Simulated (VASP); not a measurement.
Input:

```
CELL_PARAMETERS angstrom
      1.13335    -1.96302     0.00000
      1.13335     1.96302     0.00000
      0.00000     0.00000     3.55749
ATOMIC_POSITIONS crystal
  Be 0.33333 0.66667 0.25000
  Be 0.71761 0.28239 0.75000
```

These are PBE GGA, VASP's PBE PAW potentials (set 64) (plane waves; VASP) values and carry that method's errors. Run with 480 eV cut-off, 18×18×10 Γ-centred mesh, first-order Methfessel-Paxton smearing of 0.10 eV, potentials Be.

### Question
Which forces act on the atoms, in eV/Å?

### Answer

```tsv
atom	Fx	Fy	Fz
Be1	0.000	-0.537	0.000
Be2	0.000	0.537	0.000
```

### Question
Give the stress tensor in GPa (positive for a compressed cell).

### Answer

```
 4.69   0.00   0.00
 0.00  -6.05   0.00
 0.00   0.00   3.56
```
The pressure is its mean diagonal, 0.73 GPa.

The compound is Be in the hcp structure. This cell was strained or had an atom moved on purpose.
